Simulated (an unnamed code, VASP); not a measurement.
# MoS2 (2H-MoS2 monolayer) in two plane-wave programs

Aim: how closely do two programs agree when they are given the same cell, functional and k mesh? Of the first pair: The structure shown is the start of the unnamed-code relaxation below; VASP solves that cell, so the two are compared at the walk's first step.

Main program and level: unnamed code; plane waves, with VASP 6.6.1 beside it; PBE with D3(BJ).

## (1) The starting structure

The cell holds 3 atoms: 2 S and 1 Mo. Its edges and angles: a = 3.180 Å, b = 3.180 Å, c = 37.563 Å, α = 90.0°, β = 90.0°, γ = 120.0°. Vacuum lies along c.

## (2) the unnamed code: relaxation, PBE with D3(BJ)

The unnamed code runs on its PAW soft_1 files.

The two programs are compared at the cell with which this relaxation starts, whose forces are those of its first step.

input.yaml reads:

```yaml
crystal:
  lattice:
    - [3.18, 0.0, 0.0]
    - [-1.59, 2.753960784, 0.0]
    - [0.0, 0.0, 37.5625977373]
  atoms:
    - { symbol: S, position: [0.3333333333, 0.6666666667, 0.4565711914] }
    - { symbol: Mo, position: [0.0, 0.0, 0.5] }
    - { symbol: S, position: [0.3333333333, 0.6666666667, 0.5434288086] }
  periodic: [true, true, false]
kpoints:
  mp_grid: { grid: [12, 12, 1] }
hamiltonian:
  xc: pbe
  dispersion: d3bj
  pseudopotentials: { kind: paw, paw: { folder: soft_1 } }
scf:
  occupations: { method: fermi_dirac, width: 0.05 }
  convergence: { dr2_threshold: 1.0e-09 }
relax:
  f_tol: 0.004
  max_steps: 90
  cell: {}
output:
  write_potential: true
  write_density: true
  volumetric_format: npy
```

Run with:

```
> dft run input.yaml --threads 2 --pin off --max-ram 3072MiB --backend cpu --events-out ev --progress --plain --runs-dir out
```

Numbers of over 12 decimals in the logs are rounded to 6 here.

What it wrote:

```text
Warning: relax.cell: scf.convergence.dr2_threshold = 1e-9 eV is looser than the 1.70554844603e-10 eV advised for a relaxation that steers and ends on the stress (1e-10 eV for each atom of the cell: 3, times the square of relax.cell.stress_2d_tol = 0.05 N/m over 13.3 Å (the atoms' height at the walk's start and 5 Å past either face), 3.770e-2 GPa, over a crystal's default 0.05). What an SCF threshold leaves in a stress goes as its square root, and in the free energy as the threshold itself, and one threshold admits the most on a small cell: [figures from the program's tests cut] Set scf.convergence.dr2_threshold to 1.70554844603e-10 eV or tighter. [rest of the remark cut]
Engine: dft, aarch64-unknown-linux-gnu
Pseudopotentials: kind: paw
Pseudopotential: S, paw, valence charge 6, recommended cutoff 420 eV (normal), soft_1/S.paw
Pseudopotential: Mo, paw, valence charge 14, recommended cutoff 420 eV (normal), soft_1/Mo.paw
Functional definition: PBE
  parameter kappa = 0.804
  parameter beta = 0.066725
  exchange = pbe_x(kappa = kappa, mu = beta*pi^2/3)
  correlation = pbe_c(beta = beta)
Crystal: 3 atoms, lattice volume = 328.958 Å³
Basis set: ecut = 420 eV, 6497 PW (Γ), exchange–correlation on 48×48×512 points (8 copies of the dense FFT grid, shifted against one another)
Bands: 17, of which v1, the nominal top of the filled ones, is band 13 counted from 1 (12 counted from 0)
Symmetry: 12 space group operations
Space group: P-6m2 (ITA 187), of the structure as read, at distance tolerance 6.9e-5 Å
k-points: 19 of 144 (time reversal used)
Non-local potential: S, projectors of the file, l = 0: 2, l = 1: 2, l = 2: 1
Non-local potential: Mo, projectors of the file, l = 0: 3, l = 1: 2, l = 2: 2, l = 3: 1
PAW form: soft (Blöchl's): semilocal exchange-correlation on the pseudo side does not see the compensation charge
PAW one-centre angular grid: S, 110 points (default); XC on 64 Gauss nodes
PAW one-centre angular grid: Mo, 590 points (default); XC on 64 Gauss nodes
Initial density: superposition of atomic densities (neutral atoms: chi_scale 0, normalization atom)
Initial wavefunctions: pseudopotential atomic-orbital guess
Functional: x = pbe(κ = 0.804, μ = 0.219515), c = pbe(β = 0.066725)
SCF iter   1: F=—  HF=-6765.264247 eV  |F-HF|=—  |Δ(HF+E_count)|=         —  Δρ=3.69e-2  dr2=7.39e0  ethr=3.10e-3  ⟨swp⟩=19.2  Hψ=3744  notcnv=0
preconditioner: auto → Resta (q_TF=auto, 1.787 Å⁻¹)  ε∞=2.0  [insulator: Δε(μ)=1.524 eV  Ē_g=8.655 eV  σ=0.050 eV  W_gap=1.00  n_scr=20 (ndim 8)  ℏωp=8.7 eV  f_vac=0.801  D(μ)=0.00/eV (n_scr^D=0)  ε∞_Penn≈2.0  vacuum switching on, ρ_ref=5.4e-3 e/Å³]
SCF iter   2: F=—  HF=-6765.386605 eV  |F-HF|=—  |Δ(HF+E_count)|=   1.22e-1  Δρ=3.78e-2  dr2=1.44e1  ethr=3.10e-3  ⟨swp⟩=5.2  Hψ=1239  notcnv=0
SCF iter   3: F=—  HF=-6763.754309 eV  |F-HF|=—  |Δ(HF+E_count)|=    1.63e0  Δρ=9.35e-3  dr2=2.41e-1  ethr=3.10e-3  ⟨swp⟩=4.8  Hψ=1065  notcnv=0
SCF iter   4: F=—  HF=-6763.709324 eV  |F-HF|=—  |Δ(HF+E_count)|=   4.50e-2  Δρ=3.80e-3  dr2=7.56e-2  ethr=9.26e-4  ⟨swp⟩=4.0  Hψ=936  notcnv=0
SCF iter   5: F=—  HF=-6763.700977 eV  |F-HF|=—  |Δ(HF+E_count)|=   8.35e-3  Δρ=1.17e-3  dr2=7.65e-3  ethr=2.91e-4  ⟨swp⟩=3.6  Hψ=685  notcnv=0
SCF iter   6: F=—  HF=-6763.699768 eV  |F-HF|=—  |Δ(HF+E_count)|=   1.21e-3  Δρ=2.46e-4  dr2=2.61e-4  ethr=2.94e-5  ⟨swp⟩=3.2  Hψ=695  notcnv=0
SCF iter   7: F=—  HF=-6763.699800 eV  |F-HF|=—  |Δ(HF+E_count)|=   3.20e-5  Δρ=8.15e-5  dr2=3.96e-5  ethr=1.00e-6  ⟨swp⟩=2.7  Hψ=635  notcnv=0
SCF iter   8: F=—  HF=-6763.699853 eV  |F-HF|=—  |Δ(HF+E_count)|=   5.29e-5  Δρ=6.53e-6  dr2=1.05e-7  ethr=1.52e-7  ⟨swp⟩=2.8  Hψ=529  notcnv=0
SCF iter   9: F=—  HF=-6763.699854 eV  |F-HF|=—  |Δ(HF+E_count)|=   9.67e-7  Δρ=3.20e-6  dr2=2.97e-8  ethr=4.03e-10  ⟨swp⟩=4.8  Hψ=958  notcnv=0
SCF iter  10: F=—  HF=-6763.699854 eV  |F-HF|=—  |Δ(HF+E_count)|=   7.61e-9  Δρ=1.13e-6  dr2=4.23e-9  ethr=1.14e-10  ⟨swp⟩=3.5  Hψ=740  notcnv=0
SCF iter  11: F=-6763.699854 eV  HF=-6763.699854 eV  |F-HF|=4.18e-11  |Δ(HF+E_count)|=   1.40e-9  Δρ=2.98e-7  dr2=5.69e-10  ethr=3.85e-12  ⟨swp⟩=13.5  Hψ=2776  notcnv=0
SCF 1 converged in 11 iterations: F = -6763.699854 eV  dr2 = 5.69e-10
  greatest PAW one-centre occupation: 0.999 electrons in one spin orbital (limit 2), on the Mo atom at site 1 (counted from 0), in its partial waves of l = 0
[...]
SCF iter   6: F=—  HF=-6763.798693 eV  |F-HF|=—  |Δ(HF+E_count)|=   4.00e-6  Δρ=2.77e-5  dr2=5.39e-6  ethr=2.45e-8  ⟨swp⟩=3.5  Hψ=760  notcnv=0
SCF iter   7: F=—  HF=-6763.798691 eV  |F-HF|=—  |Δ(HF+E_count)|=   2.68e-6  Δρ=1.26e-5  dr2=1.24e-6  ethr=2.07e-8  ⟨swp⟩=1.6  Hψ=400  notcnv=0
SCF iter   8: F=—  HF=-6763.798689 eV  |F-HF|=—  |Δ(HF+E_count)|=   1.30e-6  Δρ=1.73e-6  dr2=9.21e-9  ethr=4.78e-9  ⟨swp⟩=3.3  Hψ=629  notcnv=0
SCF iter   9: F=—  HF=-6763.798689 eV  |F-HF|=—  |Δ(HF+E_count)|=  4.42e-10  Δρ=6.79e-7  dr2=2.64e-9  ethr=3.54e-11  ⟨swp⟩=3.8  Hψ=834  notcnv=0
SCF iter  10: F=-6763.798689 eV  HF=-6763.798689 eV  |F-HF|=3.81e-10  |Δ(HF+E_count)|=  1.13e-10  Δρ=2.80e-7  dr2=5.32e-10  ethr=3.85e-12  ⟨swp⟩=12.5  Hψ=2627  notcnv=0
SCF 3 converged in 10 iterations: F = -6763.798689 eV  dr2 = 5.32e-10
relax step   3: F+E_penalty+E_count = -6763.79868922 eV  Δ(F+E_penalty+E_count) = -4.061e-2 eV  max|allowed force component| = 7.468e-2 eV/Å  Δτ_max = 0.0539 Å  P = -0.294 N/m  Ω = 324.164 Å³  energy of the carried Pulay correction = +1.301e-4 eV  fix = [c, alpha, beta]  reactions: c -0.000 N/m  (10 SCF iters, accepted)
[...]
relax step   4: F+E_penalty+E_count = -6763.79906570 eV  Δ(F+E_penalty+E_count) = -3.765e-4 eV  max|allowed force component| = 5.222e-3 eV/Å  Δτ_max = 0.0029 Å  P = -0.025 N/m  Ω = 323.658 Å³  energy of the carried Pulay correction = +1.439e-4 eV  fix = [c, alpha, beta]  reactions: c -0.000 N/m  (6 SCF iters, accepted)
[...]
relax step   5: F+E_penalty+E_count = -6763.79906938 eV  Δ(F+E_penalty+E_count) = -3.680e-6 eV  max|allowed force component| = 4.812e-5 eV/Å  Δτ_max = 0.0002 Å  P = +0.000 N/m  Ω = 323.602 Å³  energy of the carried Pulay correction = +1.455e-4 eV  fix = [c, alpha, beta]  reactions: c +0.000 N/m  (5 SCF iters, accepted)
[...]
relax step   6: F+E_penalty+E_count = -6763.79891518 eV  Δ(F+E_penalty+E_count) = +1.542e-4 eV  max|allowed force component| = 1.395e-4 eV/Å  Δτ_max = 0.0000 Å  P = +0.001 N/m  Ω = 323.602 Å³  fix = [c, alpha, beta]  reactions: c +0.000 N/m  stress off target by 1.24e-3 N/m on what of the cell is left free  SCF on the basis re-selected at this cell (its energy is not comparable with the rows above)  (5 SCF iters)
basis re-selected at this cell: Δ(F+E_penalty+E_count) = +1.542e-4 eV, ΔP = +0.001 N/m vs the last step (what re-selecting the basis moved, of the pressure what is left beyond the Pulay correction that the steps carried, after the strain that the cell walked since its last selection, with what the two solves' SCF thresholds leave and, on support functions, any second-order correction that the steps lacked; it is no m [...]
SCF converged after 5 iterations
Free energy (F): -6763.798915 eV
Harris-Foulkes:  -6763.798915 eV  (|F-HF|=5.21e-10)
Internal energy: -6763.798915 eV  (E = F + TS)
E sigma→0 (E₀):  -6763.798915 eV
Fermi energy:    -5.027378 eV
--- Per-component energies (eV) ---
  E_band       = -575.819945
  E_kinetic    = 634.420141
  E_local      = -58295.201252  (includes V_loc(G=0)·N_el)
  E_nonlocal   = 216.809859
  E_hartree    = 28716.194384
  E_xc         = -354.460756
  E_vxc        = -385.725282  (∫ρ·V_xc dr)
  E_paw        = -4428.602819  (= ΣΔE_a)
  E_vpaw       = -178.511256  (= ΣTr[D̂ρ^β])
  E_aug_tail   = 0.000044  (compensation charges beyond the density's cutoff)
  E_ewald      = 26747.998730
  E_disp       = -0.957246  (pairwise vdW)
  E_smearing   = -0.000000  (= −TS)
  E_closure    = -0.000000  (closes the sum)
  Σ components = -6763.798915   (vs F -6763.798915, Δ=0.00e0)
--- Forces (eV/Å), atoms counted from 1 ---
  atom   1  S     -0.00000000    -0.00000000    -0.00013946
  atom   2  Mo     0.00000000     0.00000000     0.00000000
  atom   3  S      0.00000000    -0.00000000     0.00013946
  max |Σ_I F_I| component: 1.23e-16 eV/Å
--- 2D stress c σ (N/m, compression-positive) ---
        0.001240      -0.000000      -0.000000
        0.000000       0.001240       0.000000
       -0.000000       0.000000       0.000000
  P = ½ c Tr σ = 0.0012 N/m
--- Band table (eV; the first three rows and the last of 19) ---
  k-point 0: bands = [... 9 lower, -7.7725, -7.3685, -7.3685, -6.0021, -3.0805, -3.0805, -2.8444, -2.8444]
  k-point 1: bands = [... 9 lower, -8.2245, -7.5372, -7.0812, -6.0453, -3.2194, -3.1412, -2.9637, -2.8978]
  k-point 2: bands = [... 9 lower, -8.0734, -7.9337, -7.0099, -6.2591, -3.6120, -3.2786, -3.2390, -2.4821]
  k-point 18: bands = [... 9 lower, -9.4711, -8.8374, -8.1195, -5.9204, -4.1433, -2.8841, -2.3039, -0.9167]
  the weakly bound empty levels are not read free of the cell's end (no_gap_told)
--- Relaxed structure (5 steps of the walk, 5 accepted, 1 SCFs on fresh bases) ---
  F+E_penalty+E_count = -6763.79891518 eV   max|allowed force component| = 1.395e-4 eV/Å   (the final SCF, on the basis selected at the relaxed cell)
  cell:  # Å, volume = 323.6021 Å³
    - [3.154006, 0, 0]
    - [-1.577003, 2.731449, 0]
    - [0, 0, 37.5625977373]
  atoms:
    - { symbol: S, position: [0.333333, 0.666667, 0.458270] }
    - { symbol: Mo, position: [0, -2.878355989888597e-17, 0.500000] }
    - { symbol: S, position: [0.333333, 0.666667, 0.541730] }
```

Wall time 56 s (2 threads of Arm Neoverse N1, shared host); peak memory 0.52 GiB.

## (3) VASP: single point, PBE with D3(BJ), start cell, pair 1

The same cell, functional, mesh and smearing now go to VASP, with its own data sets.

Lines of VASP's logs that name or quote its potential files are left out.

INCAR reads:

```
SYSTEM = MoS2
PREC = Accurate
ENCUT = 400
EDIFF = 1E-06
NELM = 120
ISMEAR = -1
SIGMA = 0.05
LREAL = .FALSE.
ALGO = Normal
GGA = PE
IVDW = 12
NBANDS = 19
LASPH = .TRUE.
LORBIT = 11
LWAVE = .FALSE.
LCHARG = .FALSE.
ISIF = 2
LDIPOL = .TRUE.
IDIPOL = 3
DIPOL = 0.5 0.5 0.5
LVHAR = .TRUE.
GGA_COMPAT = .FALSE.
EFERMI = MIDGAP
NELMDL = -8
```

POSCAR reads:

```
MoS2
1.0
    3.1800000000      0.0000000000      0.0000000000
   -1.5900000000      2.7539610000      0.0000000000
    0.0000000000      0.0000000000     37.5625980000
S Mo
2 1
Direct
    0.3333333333      0.6666666667      0.4565711882
    0.3333333333      0.6666666667      0.5434288118
    0.0000000000      0.0000000000      0.5000000000
```

KPOINTS reads:

```
Automatic mesh
0
Gamma
12 12 1
0 0 0
```

Potentials, in the order of the species: S and Mo_sv (PBE family, release 64).

Run with:

```
> mpirun -np 1 vasp_std
```

What it wrote:

```text
[banner, memory and clock lines left out]
running    1 mpi-ranks, on    1 nodes
 distrk:  each k-point on    1 cores,    1 groups
 distr:  one band on    1 cores,    1 groups

 POSCAR found type information on POSCAR S Mo
 POSCAR found :  2 types and       3 ions
 LDA part: xc-table for (Slater+PW92), standard interpolation
 POSCAR, INCAR and KPOINTS ok, starting setup
 FFT: planning ... GRIDC
 FFT: planning ... GRID_SOFT
 FFT: planning ... GRID
 WAVECAR not read
 entering main loop
       N       E                     dE             d eps       ncg     rms          rms(c)
DAV:   1     0.137928167653E+03    0.13793E+03   -0.11315E+04  1026   0.809E+02
DAV:   2    -0.977471417495E+01   -0.14770E+03   -0.14266E+03  1037   0.191E+02
DAV:   3    -0.232078961012E+02   -0.13433E+02   -0.13394E+02  1061   0.551E+01
DAV:   4    -0.233528050988E+02   -0.14491E+00   -0.14451E+00   967   0.658E+00
DAV:   5    -0.233559949663E+02   -0.31899E-02   -0.31835E-02   947   0.926E-01
DAV:   6    -0.233561280348E+02   -0.13307E-03   -0.13306E-03  1000   0.169E-01
DAV:   7    -0.233561337002E+02   -0.56654E-05   -0.56650E-05   973   0.312E-02
DAV:   8    -0.233561340085E+02   -0.30830E-06   -0.30829E-06   936   0.682E-03    0.213E+01
DAV:   9    -0.223387637629E+02    0.10174E+01   -0.14104E+01   778   0.217E+01    0.882E+00
DAV:  11    -0.217748241126E+02    0.32518E+00   -0.17854E+00   796   0.768E+00    0.164E+00
DAV:  12    -0.217768810201E+02   -0.20569E-02   -0.56035E-02   875   0.146E+00    0.947E-01
DAV:  13    -0.217698309087E+02    0.70501E-02   -0.36134E-02   820   0.115E+00    0.180E-01
DAV:  14    -0.217693883285E+02    0.44258E-03   -0.11888E-03   902   0.228E-01    0.831E-02
DAV:  15    -0.217690449292E+02    0.34340E-03   -0.30433E-04   942   0.729E-02    0.681E-02
[...]
DAV:  19    -0.217693117914E+02   -0.95930E-04   -0.13705E-05   890   0.138E-02    0.334E-03
DAV:  20    -0.217693651159E+02   -0.53325E-04   -0.23465E-06   761   0.711E-03    0.294E-03
DAV:  21    -0.217694119761E+02   -0.46860E-04   -0.19327E-06   754   0.457E-03    0.165E-03
DAV:  22    -0.217694285745E+02   -0.16598E-04   -0.49353E-07   715   0.251E-03    0.148E-03
DAV:  23    -0.217694433296E+02   -0.14755E-04   -0.44773E-07   642   0.194E-03    0.573E-04
DAV:  24    -0.217694459524E+02   -0.26227E-05   -0.31157E-08   563   0.776E-04    0.328E-04
DAV:  25    -0.217694490293E+02   -0.30770E-05   -0.88612E-08   601   0.725E-04    0.357E-04
DAV:  26    -0.217694493493E+02   -0.31994E-06   -0.17524E-09   508   0.236E-04
   1 F= -.22697453E+02 E0= -.22697453E+02  d E =-.606373E-08
```

(Continued in part 2 of 2.)

[Lines on the potential files, build, host, timing and source positions are cut from VASP's logs without a mark.]

[Logs are printed without paths, hosts, clocks, repeated set-up lines and the standing remarks that a program may print on its own settings, such as how far it seeks lower states.]

[Hosts, paths, dates, database ids (printed as entryN), source tags and the programs' standing remarks are cut or masked in the printed files.]

[VASP runs that did not converge can be left out without a line of their own.]
